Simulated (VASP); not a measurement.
OSZICAR of a VASP run on GaAs:

### OSZICAR
```
...
DAV:   1    -0.470328818379E+02    0.37961E+00   -0.12945E+02  1400   0.497E+01    0.112E+00
DAV:   2    -0.476723580481E+02   -0.63948E+00   -0.69533E+00  1384   0.158E+01    0.699E-01
DAV:   3    -0.477086903904E+02   -0.36332E-01   -0.67143E-01  1664   0.549E+00    0.342E-01
DAV:   4    -0.477103272706E+02   -0.16369E-02   -0.42877E-02  1648   0.186E+00    0.246E-01
DAV:   5    -0.477100034737E+02    0.32380E-03   -0.10996E-02  1488   0.106E+00    0.115E-01
DAV:   6    -0.477100696967E+02   -0.66223E-04   -0.38215E-03  1512   0.876E-01    0.298E-02
DAV:   7    -0.477102938009E+02   -0.22410E-03   -0.20161E-03  1312   0.306E-01    0.313E-02
DAV:   8    -0.477102952466E+02   -0.14457E-05   -0.19348E-04  1320   0.140E-01    0.180E-02
DAV:   9    -0.477103034400E+02   -0.81934E-05   -0.60649E-05  1280   0.992E-02
   4 F= -.47710303E+02 E0= -.47710303E+02  d E =-.297804E+00
       N       E                     dE             d eps       ncg     rms          rms(c)
DAV:   1    -0.472604411384E+02    0.44985E+00   -0.14540E+02  1432   0.531E+01    0.100E+00
DAV:   2    -0.478141396363E+02   -0.55370E+00   -0.58797E+00  1424   0.141E+01    0.508E-01
DAV:   3    -0.478351996566E+02   -0.21060E-01   -0.35757E-01  1616   0.396E+00    0.300E-01
DAV:   4    -0.478367250548E+02   -0.15254E-02   -0.28112E-02  1512   0.117E+00    0.204E-01
DAV:   5    -0.478365278624E+02    0.19719E-03   -0.41022E-03  1584   0.105E+00    0.692E-02
DAV:   6    -0.478367639318E+02   -0.23607E-03   -0.23457E-03  1304   0.384E-01    0.293E-02
DAV:   7    -0.478368220665E+02   -0.58135E-04   -0.52466E-04  1424   0.175E-01    0.201E-02
DAV:   8    -0.478368262120E+02   -0.41454E-05   -0.56040E-05  1160   0.129E-01
   5 F= -.47836826E+02 E0= -.47836826E+02  d E =-.424327E+00
       N       E                     dE             d eps       ncg     rms          rms(c)
DAV:   1    -0.478351822881E+02    0.16398E-02   -0.93323E-01  1336   0.376E+00    0.677E-02
DAV:   2    -0.478375986318E+02   -0.24163E-02   -0.25130E-02  1624   0.811E-01    0.319E-02
DAV:   3    -0.478377022357E+02   -0.10360E-03   -0.12346E-03  1496   0.272E-01    0.202E-02
DAV:   4    -0.478377072062E+02   -0.49705E-05   -0.10925E-04  1264   0.184E-01    0.129E-02
DAV:   5    -0.478377155472E+02   -0.83411E-05   -0.75510E-05  1280   0.484E-02
   6 F= -.47837716E+02 E0= -.47837716E+02  d E =-.425216E+00
       N       E                     dE             d eps       ncg     rms          rms(c)
DAV:   1    -0.478304678160E+02    0.72394E-02   -0.13447E+01  1280   0.141E+01    0.555E-01
DAV:   2    -0.478894642534E+02   -0.58996E-01   -0.62892E-01  1624   0.423E+00    0.225E-01
DAV:   3    -0.478921655699E+02   -0.27013E-02   -0.40672E-02  1536   0.146E+00    0.142E-01
DAV:   4    -0.478921595177E+02    0.60521E-05   -0.43564E-03  1544   0.105E+00    0.827E-02
DAV:   5    -0.478922816227E+02   -0.12210E-03   -0.22734E-03  1640   0.372E-01    0.269E-02
DAV:   6    -0.478923009094E+02   -0.19287E-04   -0.30455E-04  1520   0.206E-01    0.144E-02
DAV:   7    -0.478923089865E+02   -0.80771E-05   -0.87418E-05  1176   0.665E-02
   7 F= -.47892309E+02 E0= -.47892309E+02  d E =-.545934E-01
       N       E                     dE             d eps       ncg     rms          rms(c)
DAV:   1    -0.478922859792E+02    0.14930E-04   -0.11713E-01  1280   0.131E+00    0.500E-02
DAV:   2    -0.478927332176E+02   -0.44724E-03   -0.47726E-03  1528   0.312E-01    0.191E-02
DAV:   3    -0.478927522414E+02   -0.19024E-04   -0.27467E-04  1608   0.910E-02    0.125E-02
DAV:   4    -0.478927513929E+02    0.84847E-06   -0.14645E-05   800   0.542E-02
   8 F= -.47892751E+02 E0= -.47892751E+02  d E =-.550358E-01
       N       E                     dE             d eps       ncg     rms          rms(c)
DAV:   1    -0.478877421510E+02    0.50101E-02   -0.78243E+00  1360   0.111E+01    0.230E-01
DAV:   2    -0.479122755310E+02   -0.24533E-01   -0.25211E-01  1576   0.248E+00    0.103E-01
DAV:   3    -0.479126941145E+02   -0.41858E-03   -0.65749E-03  1712   0.449E-01    0.696E-02
DAV:   4    -0.479126851910E+02    0.89236E-05   -0.59494E-04  1408   0.163E-01    0.279E-02
DAV:   5    -0.479126960083E+02   -0.10817E-04   -0.11200E-04  1440   0.148E-01    0.950E-03
DAV:   6    -0.479126999268E+02   -0.39185E-05   -0.37775E-05  1048   0.619E-02
   9 F= -.47912700E+02 E0= -.47912700E+02  d E =-.199485E-01
       N       E                     dE             d eps       ncg     rms          rms(c)
DAV:   1    -0.479088113691E+02    0.38846E-02   -0.27702E+00  1368   0.656E+00    0.136E-01
DAV:   2    -0.479166161607E+02   -0.78048E-02   -0.80204E-02  1584   0.141E+00    0.623E-02
DAV:   3    -0.479167702415E+02   -0.15408E-03   -0.23077E-03  1656   0.300E-01    0.404E-02
DAV:   4    -0.479167688896E+02    0.13519E-05   -0.18553E-04  1384   0.231E-01    0.196E-02
DAV:   5    -0.479167754074E+02   -0.65179E-05   -0.79801E-05  1312   0.129E-01
  10 F= -.47916775E+02 E0= -.47916775E+02  d E =-.240240E-01
       N       E                     dE             d eps       ncg     rms          rms(c)
DAV:   1    -0.479096764473E+02    0.70924E-02   -0.59828E+00  1360   0.969E+00    0.156E-01
DAV:   2    -0.479266342789E+02   -0.16958E-01   -0.17182E-01  1592   0.210E+00    0.729E-02
DAV:   3    -0.479270191967E+02   -0.38492E-03   -0.46720E-03  1592   0.515E-01    0.497E-02
DAV:   4    -0.479270410672E+02   -0.21871E-04   -0.53535E-04  1528   0.397E-01    0.280E-02
DAV:   5    -0.479270604686E+02   -0.19401E-04   -0.23038E-04  1384   0.162E-01    0.689E-03
DAV:   6    -0.479270665372E+02   -0.60686E-05   -0.53328E-05  1120   0.674E-02
  11 F= -.47927067E+02 E0= -.47927067E+02  d E =-.102911E-01
       N       E                     dE             d eps       ncg     rms          rms(c)
DAV:   1    -0.479262523717E+02    0.80810E-03   -0.11275E+00  1368   0.419E+00    0.657E-02
DAV:   2    -0.479289017414E+02   -0.26494E-02   -0.26786E-02  1616   0.809E-01    0.307E-02
DAV:   3    -0.479289656986E+02   -0.63957E-04   -0.73535E-04  1608   0.196E-01    0.204E-02
DAV:   4    -0.479289723119E+02   -0.66133E-05   -0.83494E-05  1040   0.172E-01
  12 F= -.47928972E+02 E0= -.47928972E+02  d E =-.121969E-01
       N       E                     dE             d eps       ncg     rms          rms(c)
DAV:   1    -0.479232350047E+02    0.57307E-02   -0.28667E+00  1192   0.668E+00    0.197E-01
DAV:   2    -0.479340828929E+02   -0.10848E-01   -0.11420E-01  1536   0.170E+00    0.870E-02
DAV:   3    -0.479343934108E+02   -0.31052E-03   -0.48741E-03  1560   0.476E-01    0.573E-02
DAV:   4    -0.479343606744E+02    0.32736E-04   -0.38554E-04  1400   0.361E-01    0.293E-02
DAV:   5    -0.479343756161E+02   -0.14942E-04   -0.21918E-04  1656   0.167E-01    0.862E-03
DAV:   6    -0.479343790355E+02   -0.34195E-05   -0.20427E-05   912   0.820E-02
  13 F= -.47934379E+02 E0= -.47934379E+02  d E =-.540672E-02
       N       E                     dE             d eps       ncg     rms          rms(c)
DAV:   1    -0.479343882156E+02   -0.12600E-04   -0.12394E-02  1232   0.433E-01    0.143E-02
DAV:   2    -0.479344346946E+02   -0.46479E-04   -0.48172E-04  1536   0.108E-01    0.563E-03
DAV:   3    -0.479344367829E+02   -0.20883E-05   -0.17639E-05   856   0.345E-02    0.327E-03
DAV:   4    -0.479344384049E+02   -0.16220E-05   -0.35715E-06   736   0.259E-02
  14 F= -.47934438E+02 E0= -.47934438E+02  d E =-.546609E-02
       N       E                     dE             d eps       ncg     rms          rms(c)
DAV:   1    -0.479316968871E+02    0.27399E-02   -0.14994E+00  1256   0.475E+00    0.100E-01
DAV:   2    -0.479360249996E+02   -0.43281E-02   -0.44636E-02  1584   0.107E+00    0.442E-02
DAV:   3    -0.479361676015E+02   -0.14260E-03   -0.17428E-03  1624   0.264E-01    0.286E-02
DAV:   4    -0.479361678787E+02   -0.27719E-06   -0.11999E-04  1432   0.219E-01    0.148E-02
DAV:   5    -0.479361755851E+02   -0.77065E-05   -0.59239E-05  1184   0.772E-02
  15 F= -.47936176E+02 E0= -.47936176E+02  d E =-.173718E-02
       N       E                     dE             d eps       ncg     rms          rms(c)
DAV:   1    -0.479361958462E+02   -0.27968E-04   -0.26487E-02  1288   0.634E-01    0.150E-02
DAV:   2    -0.479362751886E+02   -0.79342E-04   -0.81971E-04  1584   0.149E-01    0.649E-03
DAV:   3    -0.479362778739E+02   -0.26853E-05   -0.27398E-05   992   0.463E-02    0.368E-03
DAV:   4    -0.479362791115E+02   -0.12376E-05   -0.55913E-06   744   0.340E-02
  16 F= -.47936279E+02 E0= -.47936279E+02  d E =-.184071E-02
       N       E                     dE             d eps       ncg     rms          rms(c)
DAV:   1    -0.479361030180E+02    0.17486E-03   -0.10489E-01  1264   0.125E+00    0.260E-02
DAV:   2    -0.479363792205E+02   -0.27620E-03   -0.28536E-03  1584   0.263E-01    0.116E-02
DAV:   3    -0.479363894874E+02   -0.10267E-04   -0.11882E-04  1472   0.701E-02    0.746E-03
DAV:   4    -0.479363903127E+02   -0.82528E-06   -0.83220E-06   776   0.585E-02
  17 F= -.47936390E+02 E0= -.47936390E+02  d E =-.195191E-02
       N       E                     dE             d eps       ncg     rms          rms(c)
DAV:   1    -0.479352878206E+02    0.11017E-02   -0.57977E-01  1320   0.301E+00    0.709E-02
DAV:   2    -0.479369722130E+02   -0.16844E-02   -0.17560E-02  1544   0.697E-01    0.341E-02
DAV:   3    -0.479370494569E+02   -0.77244E-04   -0.10358E-03  1600   0.249E-01    0.212E-02
DAV:   4    -0.479370489529E+02    0.50396E-06   -0.79696E-05  1264   0.209E-01
  18 F= -.47937049E+02 E0= -.47937049E+02  d E =-.658640E-03
```

Task: Which electronic solver shows in the log?

Result: It is blocked Davidson (ALGO = Normal, or the opening steps of other solvers). The INCAR had ALGO = Normal.

Task: Can the final energy be trusted as converged?

Result: The calculation finished and met its thresholds. It stopped with EDIFF = 1E-5, NELM = 100, NSW = 50 and EDIFFG = -0.03 after 18 ionic steps (PBE GGA, plane waves, VASP's PBE PAW potentials (set 64)).

The cell is a thin slab with vacuum, built from GaAs (zinc blende): (110) face.
